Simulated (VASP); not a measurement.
Level of theory: PBE GGA, VASP's PBE PAW potentials (set 64) (plane waves; VASP 6.6.1).

Input for VASP

**INCAR**
```
SYSTEM = Cd(100) slab
PREC = Normal; ENCUT = 400; LREAL = .False.
LASPH = .True.
EDIFF = 1E-6; NELM = 100; NELMIN = 4
ALGO = Normal; LMAXMIX = 4
ISMEAR = 1; SIGMA = 0.1
GGA = PE
LWAVE = .False.; LCHARG = .False.; LORBIT = 11
LVHAR = .True.
DIPOL = 0.5 0.5 0.5
LDIPOL = .True.; IDIPOL = 3
```

File POSCAR:
```
Cd(100) slab
5.9145480
  1.0000000038   0.0000000000   0.0000000000
  0.0000000000   0.5080423095   0.0000000000
  0.0000000000   0.0000000000   5.1971253576
Cd
12
Direct
  0.2500000000   0.5000000000   0.2808433223
  0.7500000000   0.0000000000   0.2800613787
  0.2500000000   0.0000000000   0.3701767992
  0.7500000000   0.5000000000   0.3701023168
  0.2500000000   0.5000000000   0.4568890194
  0.7500000000   0.0000000000   0.4574813288
  0.2500000000   0.0000000000   0.5425186712
  0.7500000000   0.5000000000   0.5431109806
  0.2500000000   0.5000000000   0.6298976832
  0.7500000000   0.0000000000   0.6298232008
  0.2500000000   0.0000000000   0.7199386213
  0.7500000000   0.5000000000   0.7191566777
```

### KPOINTS
```
Automatic mesh
0
Gamma
5 9 1
0 0 0
```

POTCAR, in this order: Cd (PBE.64 set). Program: vasp_std. Read from the step before: WAVECAR.

Output of the run:

OSZICAR:
```
       N       E                     dE             d eps       ncg     rms          rms(c)
DAV:   1    -0.823012300556E+01   -0.82301E+01   -0.15491E-06  1622   0.123E-02    0.225E-03
DAV:   2    -0.823012294552E+01    0.60043E-07   -0.31235E-06  1568   0.255E-02    0.203E-03
DAV:   3    -0.823012262224E+01    0.32328E-06   -0.64379E-07  1598   0.118E-02    0.409E-04
DAV:   4    -0.823012261975E+01    0.24884E-08   -0.73553E-08  1374   0.951E-04
   1 F= -.82301226E+01 E0= -.82288222E+01  d E =-.390115E-02
```

### OUTCAR
```
------------------------ aborting loop because EDIFF is reached ----------------------------------------
  FORCE on cell =-STRESS in cart. coord.  units (eV):
  Direction    XX          YY          ZZ          XY          YZ          ZX
  --------------------------------------------------------------------------------------
  Total       -6.0375535     -5.4659053     -1.0483382      0.0000000      0.0000000      0.0000000
  in kB      -17.7069522    -16.0304210     -3.0745689      0.0000000      0.0000000      0.0000000
  external PRESSURE =     -12.2706474 kB  Pullay stress =       0.0000000 kB
  volume of cell :      546.30
      direct lattice vectors                 reciprocal lattice vectors
     5.914548023  0.000000000  0.000000000     0.169074627  0.000000000  0.000000000
     0.000000000  3.004840626  0.000000000     0.000000000  0.332796352  0.000000000
     0.000000000  0.000000000 30.738647390     0.000000000  0.000000000  0.032532336
 POSITION                                       TOTAL-FORCE (eV/Angst)
 -----------------------------------------------------------------------------------
      1.47864      1.50242      8.63274        -0.000000     -0.000000     -0.022455
      4.43591      0.00000      8.60871        -0.000000      0.000000      0.007908
      1.47864      0.00000     11.37873        -0.000000      0.000000     -0.015878
      4.43591      1.50242     11.37644        -0.000000      0.000000     -0.005528
      1.47864      1.50242     14.04415         0.000000      0.000000     -0.003747
      4.43591      0.00000     14.06236        -0.000000      0.000000     -0.034710
      1.47864      0.00000     16.67629         0.000000      0.000000      0.034710
      4.43591      1.50242     16.69450        -0.000000     -0.000000      0.003747
      1.47864      1.50242     19.36220         0.000000      0.000000      0.005528
      4.43591      0.00000     19.35991        -0.000000      0.000000      0.015878
      1.47864      0.00000     22.12994         0.000000      0.000000     -0.007908
      4.43591      1.50242     22.10590        -0.000000      0.000000      0.022455
 -----------------------------------------------------------------------------------
    total drift:                                0.000000     -0.000000     -0.000000
  FREE ENERGIE OF THE ION-ELECTRON SYSTEM (eV)
  ---------------------------------------------------
  free  energy   TOTEN  =        -8.2301226197 eV

  energy  without entropy=       -8.2262214658  energy(sigma->0) =       -8.22882224

 total charge

# of ion       s       p       d       tot
------------------------------------------
    1        0.556   0.212   9.491  10.259
    2        0.556   0.210   9.491  10.257
    3        0.547   0.254   9.484  10.285
    4        0.547   0.251   9.484  10.282
    5        0.538   0.269   9.483  10.290
    6        0.539   0.268   9.483  10.289
    7        0.539   0.268   9.483  10.289
    8        0.538   0.269   9.483  10.290
    9        0.547   0.251   9.484  10.282
   10        0.547   0.254   9.484  10.285
   11        0.556   0.210   9.491  10.257
   12        0.556   0.212   9.491  10.259
--------------------------------------------------
tot          6.565   2.930 113.831 123.325
```
(Selected blocks of OUTCAR.)

The run did not end as a converged relaxation.

The cell is a thin slab with vacuum, built from Cd (hcp): (100) face.
